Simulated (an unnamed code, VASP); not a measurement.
# Cross-check of GaAs between VASP and the unnamed code

One calculation is typed for both programs; each brings its own data sets. How far apart do they land? The cell is generated by rule, not measured, and may not be a known phase. The structure shown is the end of the unnamed-code relaxation below.

Calculated with the unnamed code; plane waves, with VASP 6.6.1 beside it; LDA.

## 1. Set-up

Symmetry: R3m, No. 160, trigonal system. Conventional cell: a = 4.066 Å, b = 4.066 Å, c = 9.581 Å, α = 90.00°, β = 90.00°, γ = 120.00°. Nearest to Ga lie 4 As at 2.43 to 2.47 Å. Nearest to As lie 4 Ga at 2.43 to 2.47 Å. Farther neighbours are not listed.

## 2. The unnamed code: relaxation, LDA

The unnamed code runs on its default PAW (the set named soft_2) files.

This run makes the geometry at which the two programs are then compared.

Input file input.yaml:

```yaml
crystal:
  lattice:
    - [4.066, 0.0, 0.0]
    - [-2.033, 3.5212592918, 0.0]
    - [0.0, 0.0, 9.9590589381]
  atoms:
    - { symbol: Ga, position: [0.0, 0.0, 0.0] }
    - { symbol: As, position: [0.0, 0.0, 0.25] }
    - { symbol: Ga, position: [0.3333333333, 0.6666666667, 0.3333333333] }
    - { symbol: As, position: [0.3333333333, 0.6666666667, 0.5833333333] }
    - { symbol: Ga, position: [0.6666666667, 0.3333333333, 0.6666666667] }
    - { symbol: As, position: [0.6666666667, 0.3333333333, 0.9166666667] }
kpoints:
  mp_grid: { grid: [6, 6, 4] }
scf:
  occupations: { method: fixed }
  max_iter: 120
hamiltonian:
  xc: lda
output: {}
relax:
  f_tol: 0.01
  max_steps: 40
  cell: { fix: [a, b, angles] }
```

Launch:

```console
$ dft run input.yaml --threads 4 --pin off --max-ram 8192MiB --backend cpu --events-out ev --progress --plain --runs-dir out
```

Numbers of over 12 decimals in the logs are rounded to 6 here.

The log of the run:

```text
Engine: dft, aarch64-unknown-linux-gnu
Pseudopotentials: kind: paw
Pseudopotential: Ga, paw, valence charge 13, recommended cutoff 420 eV (normal), Ga.paw
Pseudopotential: As, paw, valence charge 15, recommended cutoff 420 eV (normal), As.paw
Functional definition: SPW92
  exchange = slater_x
  correlation = pw_c
Crystal: 6 atoms, lattice volume = 142.588 Å³
Basis set: ecut = 420 eV, 2793 PW (Γ)
Bands: 51, of which v1, the nominal top of the filled ones, is band 42 counted from 1 (41 counted from 0)
Symmetry: 18 space group operations
Space group: R3m (ITA 160), of the structure as read, at distance tolerance 5.2e-5 Å
k-points: 24 of 144 (time reversal used)
Non-local potential: Ga, projectors of the file, l = 0: 2, l = 1: 2, l = 2: 3, l = 3: 1
Non-local potential: As, projectors of the file, l = 0: 2, l = 1: 2, l = 2: 3, l = 3: 1
PAW form: soft (Blöchl's): semilocal exchange-correlation on the pseudo side does not see the compensation charge
PAW frozen core: Ga, regenerated for the run's functional, and the local potential with it (the file was generated under x = pbe(κ = 0.804, μ = 0.219515), c = pbe(β = 0.066725))
PAW frozen core: As, regenerated for the run's functional, and the local potential with it (the file was generated under x = pbe(κ = 0.804, μ = 0.219515), c = pbe(β = 0.066725))
PAW one-centre angular grid: Ga, 590 points (default); XC on 64 Gauss nodes
PAW one-centre angular grid: As, 590 points (default); XC on 64 Gauss nodes
Initial density: superposition of atomic densities (neutral atoms: chi_scale 0, normalization atom), corrected by the library's trained network
Initial wavefunctions: pseudopotential atomic-orbital guess
Functional: x = slater, c = lda
SCF iter   1: F=—  HF=-25443.691493 eV  |F-HF|=—  |Δ(HF+E_count)|=         —  Δρ=5.18e-3  dr2=2.64e-2  ethr=1.77e-3  ⟨swp⟩=4.7  Hψ=3698  notcnv=0  defer=151
preconditioner: auto → Resta (q_TF=auto, 2.498 Å⁻¹)  ε∞=3.5  [insulator: Δε(μ)=0.000 eV  Ē_g=14.452 eV  n_scr=36 (ndim 8)  ℏωp=22.9 eV  f_vac=0.104  ε∞_Penn≈3.5]
SCF iter   2: F=—  HF=-25443.681383 eV  |F-HF|=—  |Δ(HF+E_count)|=   1.01e-2  Δρ=2.88e-3  dr2=6.68e-3  ethr=3.14e-5  ⟨swp⟩=3.0  Hψ=2480  notcnv=0  defer=161
SCF iter   3: F=—  HF=-25443.680617 eV  |F-HF|=—  |Δ(HF+E_count)|=   7.66e-4  Δρ=5.84e-4  dr2=5.04e-4  ethr=7.95e-6  ⟨swp⟩=2.0  Hψ=1843  notcnv=0  defer=161
SCF iter   4: F=—  HF=-25443.680518 eV  |F-HF|=—  |Δ(HF+E_count)|=   9.88e-5  Δρ=2.33e-4  dr2=9.08e-5  ethr=6.01e-7  ⟨swp⟩=2.0  Hψ=2203  notcnv=0  defer=160
SCF iter   5: F=—  HF=-25443.680484 eV  |F-HF|=—  |Δ(HF+E_count)|=   3.44e-5  Δρ=1.02e-4  dr2=1.65e-5  ethr=1.08e-7  ⟨swp⟩=2.0  Hψ=1776  notcnv=0  defer=85
SCF iter   6: F=—  HF=-25443.680489 eV  |F-HF|=—  |Δ(HF+E_count)|=   4.80e-6  Δρ=2.00e-5  dr2=6.78e-7  ethr=1.97e-8  ⟨swp⟩=2.2  Hψ=1805  notcnv=0  defer=85
SCF iter   7: F=-25443.680489 eV  HF=-25443.680489 eV  |F-HF|=3.35e-8  |Δ(HF+E_count)|=   1.07e-7  Δρ=5.30e-6  dr2=2.94e-8  ethr=1.19e-10  ⟨swp⟩=4.0  Hψ=4346  notcnv=0
SCF 1 converged in 7 iterations: F = -25443.680489 eV  dr2 = 2.94e-8
  greatest PAW one-centre occupation: 0.999 electrons in one spin orbital (limit 2), on the As atom at site 5 (counted from 0), in its partial waves of l = 2
relax step   1: F+E_penalty+E_count = -25443.68048855 eV  Δ(F+E_penalty+E_count) = +0.000e0 eV  max|allowed force component| = 9.000e-5 eV/Å  Δτ_max = 0.0000 Å  P = -4.722 GPa  Ω = 142.588 Å³  fix = [a, b, alpha, beta, gamma]  reactions: a -4.671, b -4.671 GPa  (7 SCF iters, dr2 threshold 1.00e-7 eV, accepted)
[...]
relax step   2: F+E_penalty+E_count = -25443.76513946 eV  Δ(F+E_penalty+E_count) = -8.465e-2 eV  max|allowed force component| = 1.019e-1 eV/Å  Δτ_max = 0.0261 Å  P = -2.349 GPa  Ω = 136.655 Å³  energy of the carried Pulay correction = +9.970e-4 eV  fix = [a, b, alpha, beta, gamma]  reactions: a -3.597, b -3.597 GPa  (7 SCF iters, dr2 threshold 6.00e-7 eV, accepted)
[...]
relax step   3: F+E_penalty+E_count = -25443.76752169 eV  Δ(F+E_penalty+E_count) = -2.382e-3 eV  max|allowed force component| = 2.286e-2 eV/Å  Δτ_max = 0.0067 Å  P = -2.579 GPa  Ω = 137.196 Å³  energy of the carried Pulay correction = +9.044e-4 eV  fix = [a, b, alpha, beta, gamma]  reactions: a -3.815, b -3.815 GPa  (5 SCF iters, dr2 threshold 6.00e-7 eV, accepted)
[...]
relax step   4: F+E_penalty+E_count = -25443.76761467 eV  Δ(F+E_penalty+E_count) = -9.298e-5 eV  max|allowed force component| = 6.402e-4 eV/Å  Δτ_max = 0.0012 Å  P = -2.562 GPa  Ω = 137.169 Å³  energy of the carried Pulay correction = +9.089e-4 eV  fix = [a, b, alpha, beta, gamma]  reactions: a -3.844, b -3.844 GPa  (5 SCF iters, dr2 threshold 3.27e-8 eV, accepted)
[...]
relax step   5: F+E_penalty+E_count = -25443.76675168 eV  Δ(F+E_penalty+E_count) = +8.630e-4 eV  max|allowed force component| = 6.403e-4 eV/Å  Δτ_max = 0.0000 Å  P = -2.563 GPa  Ω = 137.169 Å³  fix = [a, b, alpha, beta, gamma]  reactions: a -3.845, b -3.845 GPa  stress off target by 1.39e-3 GPa on what of the cell is left free  SCF on the basis re-selected at this cell (its energy is not comparable with the rows above)  (6 SCF iters)
basis re-selected at this cell: Δ(F+E_penalty+E_count) = +8.630e-4 eV, ΔP = -0.001 GPa vs the last step (what re-selecting the basis moved, of the pressure what is left beyond the Pulay correction that the steps carried, after the strain that the cell walked since its last selection, with what the two solves' SCF thresholds leave and, on support functions, any second-order correction that the steps lacked; it is no m [...]
SCF converged after 6 iterations
Free energy (F): -25443.766752 eV
Harris-Foulkes:  -25443.766752 eV  (|F-HF|=3.64e-12)
Internal energy: -25443.766752 eV  (E = F + TS)
E sigma→0 (E₀):  -25443.766752 eV
Fermi energy:    7.779961 eV
--- Per-component energies (eV) ---
  E_band       = -982.609744
  E_kinetic    = 659.673172
  E_local      = -11832.322188  (includes V_loc(G=0)·N_el)
  E_nonlocal   = -715.776082
  E_hartree    = 5941.319903
  E_xc         = -443.173727
  E_vxc        = -414.407559  (∫ρ·V_xc dr)
  E_paw        = -11000.330728  (= ΣΔE_a)
  E_vpaw       = -562.416552  (= ΣTr[D̂ρ^β])
  E_aug_tail   = -0.000365  (compensation charges beyond the density's cutoff)
  E_ewald      = -8064.567867
  E_core_change = 11.411130  (= ΣΔE_core)
  E_smearing   = -0.000000  (= −TS)
  E_closure    = 0.000000  (closes the sum)
  Σ components = -25443.766752   (vs F -25443.766752, Δ=0.00e0)
--- Forces (eV/Å), atoms counted from 1 ---
  atom   1  Ga    -0.00000000     0.00000000    -0.00064036
  atom   2  As    -0.00000000    -0.00000000     0.00064030
  atom   3  Ga    -0.00000000     0.00000000    -0.00064036
  atom   4  As     0.00000000    -0.00000000     0.00064030
  atom   5  Ga    -0.00000000     0.00000000    -0.00064036
  atom   6  As     0.00000000    -0.00000000     0.00064030
  max |Σ_I F_I| component: 2.07e-7 eV/Å
--- Stress (GPa, compression-positive) ---
       -3.844747       0.000000       0.000000
        0.000000      -3.844747      -0.000000
        0.000000      -0.000000       0.001388
  P = ⅓ Tr σ = -2.5627 GPa (-25.627 kbar)
--- Relaxed structure (4 steps of the walk, 4 accepted, 1 SCFs on fresh bases) ---
  F+E_penalty+E_count = -25443.76675168 eV   max|allowed force component| = 6.403e-4 eV/Å   (the final SCF, on the basis selected at the relaxed cell)
  cell:  # Å, volume = 137.1694 Å³
    - [4.066000, 0, 0]
    - [-2.033000, 3.521259, 0]
    - [0, 0, 9.580579]
  atoms:
    - { symbol: Ga, position: [-4.956982546815791e-19, 0, -0.00182287] }
    - { symbol: As, position: [4.956982546815792e-19, 0, 0.251823] }
    - { symbol: Ga, position: [0.333333, 0.666667, 0.331510] }
    - { symbol: As, position: [0.333333, 0.666667, 0.585156] }
    - { symbol: Ga, position: [0.666667, 0.333333, 0.664844] }
    - { symbol: As, position: [0.666667, 0.333333, 0.918490] }
```

Wall time 13 s (4 threads of Arm Neoverse V2, shared host); peak memory 0.49 GiB.

## 3. VASP: single point, LDA

The same cell, functional (in two slightly different forms) and mesh now go to VASP, with its own data sets.

Lines of VASP's logs that name or quote its potential files are left out.

Input file INCAR:

```
SYSTEM = GaAs
PREC = Accurate
ENCUT = 500
EDIFF = 1E-06
NELM = 120
ISMEAR = 0
SIGMA = 0.01
LREAL = .FALSE.
ALGO = Normal
GGA = CA
NBANDS = 33
LORBIT = 11
LWAVE = .FALSE.
LCHARG = .FALSE.
ISIF = 2
LASPH = .TRUE.
GGA_COMPAT = .FALSE.
EFERMI = MIDGAP
KPAR = 2
```

Input file POSCAR:

```
GaAs
1.0
    4.0660000000      0.0000000000      0.0000000000
   -2.0330000000      3.5212592918      0.0000000000
    0.0000000000      0.0000000000      9.5805785761
Ga As
3 3
Direct
    0.0000000000      0.0000000000      0.9981771278
    0.3333333333      0.6666666667      0.3315104611
    0.6666666667      0.3333333333      0.6648437944
    0.0000000000      0.0000000000      0.2518228722
    0.3333333333      0.6666666667      0.5851562056
    0.6666666667      0.3333333333      0.9184895389
```

Input file KPOINTS:

```
Automatic mesh
0
Gamma
6 6 4
0 0 0
```

The projector-augmented-wave data sets are Ga_d and As (LDA family, release 64).

Launch:

```console
$ mpirun -np 2 vasp_std
```

The log of the run:

```text
[banner, memory and clock lines left out]
running    2 mpi-ranks, on    1 nodes
 distrk:  each k-point on    1 cores,    2 groups
 distr:  one band on    1 cores,    1 groups

 POSCAR found type information on POSCAR GaAs
 POSCAR found :  2 types and       6 ions
 LDA part: xc-table for (Slater(with rela. corr.)+CA(PZ))
 , standard interpolation
 POSCAR, INCAR and KPOINTS ok, starting setup
 FFT: planning ... GRIDC
 FFT: planning ... GRID_SOFT
 FFT: planning ... GRID
 WAVECAR not read
 entering main loop
       N       E                     dE             d eps       ncg     rms          rms(c)
DAV:   1     0.412502292945E+03    0.41250E+03   -0.25293E+04  1616   0.224E+03
DAV:   2     0.307560127128E+02   -0.38175E+03   -0.37318E+03  1696   0.524E+02
DAV:   3    -0.268572428208E+02   -0.57613E+02   -0.56257E+02  1892   0.154E+02
DAV:   4    -0.294214508329E+02   -0.25642E+01   -0.25560E+01  1902   0.341E+01
DAV:   5    -0.294845703406E+02   -0.63120E-01   -0.63049E-01  1998   0.510E+00    0.514E+00
DAV:   6    -0.289330140394E+02    0.55156E+00   -0.91202E-01  2213   0.116E+01    0.291E+00
DAV:   7    -0.288166327925E+02    0.11638E+00   -0.45445E-01  1896   0.324E+00    0.761E-01
DAV:   8    -0.288101400900E+02    0.64927E-02   -0.71762E-02  1944   0.307E+00    0.202E-01
DAV:   9    -0.288097603925E+02    0.37970E-03   -0.76157E-03  2143   0.125E+00    0.884E-02
DAV:  10    -0.288097745401E+02   -0.14148E-04   -0.80296E-04  1992   0.214E-01    0.378E-02
DAV:  11    -0.288097989728E+02   -0.24433E-04   -0.13671E-04  2294   0.106E-01    0.122E-02
DAV:  12    -0.288097938985E+02    0.50743E-05   -0.29586E-05  1962   0.503E-02    0.881E-03
DAV:  13    -0.288097938408E+02    0.57659E-07   -0.50313E-06  1696   0.110E-02
   1 F= -.28809794E+02 E0= -.28809794E+02  d E =-.869762E-43
```

OUTCAR, selected parts (step 3):

```text
ion  position               nearest neighbor table
   1  0.000  0.000  0.998-   4 2.43   6 2.47   6 2.47   6 2.47
   2  0.333  0.667  0.332-   5 2.43   4 2.47   4 2.47   4 2.47
   3  0.667  0.333  0.665-   6 2.43   5 2.47   5 2.47   5 2.47
   4  0.000  0.000  0.252-   1 2.43   2 2.47   2 2.47   2 2.47
   5  0.333  0.667  0.585-   2 2.43   3 2.47   3 2.47   3 2.47
   6  0.667  0.333  0.918-   3 2.43   1 2.47   1 2.47   1 2.47

  LATTYP: Found a hexagonal cell.
 ALAT       =     4.0660000000
 C/A-ratio  =     2.3562662509

 Subroutine GETGRP returns: Found  6 space group operations
 (whereof  6 operations were pure point group operations)

The static configuration has the point symmetry C_3v.

 Found     24 irreducible k-points:

   k-points           NKPTS =     24   k-points in BZ     NKDIM =     24   number of bands    NBANDS=     33

   dimension x,y,z NGX =    30 NGY =   30 NGZ =   70
   dimension x,y,z NGXF=    60 NGYF=   60 NGZF=  140

   ENCUT  =  500.0 eV  36.75 Ry    6.06 a.u.   7.41  7.41 17.47*2*pi/ulx,y,z

   NELECT =      54.0000    total number of electrons

 k-points in reciprocal lattice and weights: Automatic mesh
   0.00000000  0.00000000  0.00000000       0.007
   0.16666667  0.00000000  0.00000000       0.042
   0.33333333  0.00000000  0.00000000       0.042
   0.50000000  0.00000000  0.00000000       0.021
   0.16666667  0.16666667  0.00000000       0.042
   0.33333333  0.16666667  0.00000000       0.083
   0.33333333  0.33333333  0.00000000       0.014
   0.00000000  0.00000000  0.25000000       0.014
   0.16666667  0.00000000  0.25000000       0.042
[...]
0.33333333  0.16666667  0.50000000       0.083
   0.33333333  0.33333333  0.50000000       0.014

 average (electrostatic) potential at core
       1 -67.6170       2 -67.6170       3 -67.6170       4 -53.8810       5 -53.8810
       6 -53.8810

 E-fermi :   3.8783

 k-point     1 :       0.0000    0.0000    0.0000
  band No.  band energies     occupation
    ...
     23       2.6094      2.00000
     24       2.6094      2.00000
     25       3.6036      2.00000
     26       3.6036      2.00000
     27       3.7836      2.00000
     28       3.9730      0.00000
     29       4.4102      0.00000
     30       4.4102      0.00000
     31       7.2296      0.00000
     32       7.2296      0.00000
    ...

 k-point     2 :       0.1667    0.0000    0.0000
  band No.  band energies     occupation
    ...
     23       1.4838      2.00000
     24       1.8899      2.00000
     25       2.6083      2.00000
     26       3.0758      2.00000
     27       3.3574      2.00000
     28       5.5599      0.00000
     29       5.7181      0.00000
     30       5.8118      0.00000
     31       7.5276      0.00000
     32       7.6542      0.00000
    ...

 k-point     3 :       0.3333    0.0000    0.0000
  band No.  band energies     occupation
    ...
     23       0.9944      2.00000
     24       1.1736      2.00000
     25       2.1796      2.00000
     26       2.2514      2.00000
     27       2.3401      2.00000
     28       5.2041      0.00000
     29       5.8802      0.00000
     30       6.0394      0.00000
     31       6.4149      0.00000
     32       7.9658      0.00000
    ...

  Total       -3.0422328     -3.0422328      0.2812211      0.0000000      0.0000000     -0.0000000
  in kB      -35.5341486    -35.5341486      3.2847429      0.0000000      0.0000000     -0.0000000
  external PRESSURE =     -22.5945181 kB  Pullay stress =       0.0000000 kB

  energy-cutoff  :      500.00
  volume of cell :      137.17
      direct lattice vectors                 reciprocal lattice vectors
     4.066000000  0.000000000  0.000000000     0.245941958  0.141994655  0.000000000
    -2.033000000  3.521259292  0.000000000     0.000000000  0.283989311  0.000000000
     0.000000000  0.000000000  9.580578576     0.000000000  0.000000000  0.104377830

 POSITION                                       TOTAL-FORCE (eV/Angst)
 -----------------------------------------------------------------------------------
      0.00000      0.00000      9.56311         0.000000     -0.000000     -0.002905
     -0.00000      2.34751      3.17606         0.000000     -0.000000     -0.002905
      2.03300      1.17375      6.36959         0.000000     -0.000000     -0.002905
      0.00000      0.00000      2.41261         0.000000      0.000000      0.002905
     -0.00000      2.34751      5.60614        -0.000000      0.000000      0.002905
      2.03300      1.17375      8.79966         0.000000      0.000000      0.002905
 -----------------------------------------------------------------------------------
    total drift:                               -0.000002     -0.000001      0.000375

  FREE ENERGIE OF THE ION-ELECTRON SYSTEM (eV)
  ---------------------------------------------------
  free  energy   TOTEN  =       -28.8097938408 eV

  energy  without entropy=      -28.8097938408  energy(sigma->0) =      -28.80979384

 total charge
# of ion       s       p       d       tot
------------------------------------------
    1        0.894   0.793   9.991  11.679
    2        0.894   0.793   9.991  11.679
    3        0.894   0.793   9.991  11.679
    4        1.219   1.584   0.030   2.834
    5        1.219   1.584   0.030   2.834
    6        1.219   1.584   0.030   2.834
--------------------------------------------------
tot          6.341   7.132  30.063  43.536

[... 3 further parts left out ...]
```

The run ends at a pressure of -2.26 GPa, with forces up to 0.0029 eV/Å.

## 4. Differences

Known differences besides the potentials themselves: the two LDA forms differ slightly; fixed occupations in the unnamed code, narrow Gaussian smearing in VASP; the data sets hold 84 valence electrons in the unnamed code (on its default PAW (the set named soft_2) files) and 54 in VASP; the cutoff is 420 eV in the unnamed code and 500 eV in VASP; VASP's log shows a relativistic correction to its local exchange, the unnamed code's none; the unnamed code's pressure holds a Pulay correction, VASP's none. Total energies have different zeros and are not compared.

The two programs side by side:

```csv
quantity,unnamed code,VASP,difference
pressure (GPa),-2.56,-2.26,-0.30
gap on the k mesh (eV),0.192,0.189,+0.003
```

The largest component of a force difference here is 2 meV/Å. A gap on the mesh is an upper bound, since the band edges may lie between its points.

## 5. Results

* difference in gap on the k mesh (single point, LDA): 0.0026 eV

What this shows: The difference in gap on the k mesh is 0.0026 eV (single point, LDA), within the 0.08 eV picked in this series as the mark of a large difference. The data sets hold unlike numbers of valence electrons (84 in the unnamed code and 54 in VASP), so part of the differences may come from the potentials. Such differences can come from data sets, numerical settings and the points named under the comparisons, not from the functional's error against experiment.

[Lines on the potential files, build, host, timing and source positions are cut from VASP's logs without a mark.]

[Logs are printed without paths, hosts, clocks, repeated set-up lines and the standing remarks that a program may print on its own settings, such as how far it seeks lower states.]

[Hosts, paths, dates, database ids (printed as entryN), source tags and the programs' standing remarks are cut or masked in the printed files.]

[VASP runs that did not converge can be left out without a line of their own.]
